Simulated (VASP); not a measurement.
**MgC2: single point with PBE**

MgC2:

```
Mg C
1.0
     4.30518    0.00000    0.00000
     0.00000    4.30518    0.00000
     0.00000    0.00000    4.30518
Mg C
2 4
Direct
  0.00000 0.00000 0.00000
  0.50000 0.50000 0.50000
  0.25000 0.25000 0.25000
  0.75000 0.75000 0.25000
  0.75000 0.25000 0.75000
  0.25000 0.75000 0.75000
```

The cell was built by a generator and needn't be a form met in nature.

The cell isn't the ideal one: random cell by space group and Wyckoff sites (Pn-3m, No. 224).

| Property | Result |
| --- | --- |
| Program | VASP 6.6.1 |
| Task | single point |
| Functional | PBE |
| Potentials or basis | VASP PAW PBE potentials, release 64 (Mg, C) |
| Cutoff | 520 eV |
| k mesh | 4 × 4 × 4 |
| Occupations | gaussian, width 0.1 eV |
| Spin | no spin polarisation |

```
Pressure               : 34.2 GPa
Band gap on the k mesh : none (metal or under the smearing width)
```

Levels at points of the mesh, in eV from the Fermi level:
```
           k point  band 7  band 8  band 9  band 10  band 11  band 12  band 13  band 14
(0.00, 0.00, 0.00)   -2.52   -0.28   -0.28    -0.28     1.00     1.00     1.00     2.16
(0.50, 0.00, 0.00)   -1.12   -1.12   -0.58    -0.58    -0.18    -0.18     0.98     0.98
(0.50, 0.50, 0.00)   -1.52   -1.52   -0.57    -0.57    -0.25    -0.25     1.39     1.39
(0.50, 0.50, 0.50)   -3.38   -3.38    0.77     0.77     0.77     1.86     1.86     2.25
```

Wall time 12 s on 1 thread of Intel(R) Xeon(R) Platinum 8259CL CPU @ 2.50GHz (Skylake/Cascade Lake), on a shared host, peak memory 0.17 GiB.

Caveat: the k mesh is coarse (spacing up to 0.36 Å⁻¹), so the values aren't converged; the pressure on the cell as given is tens of GPa.
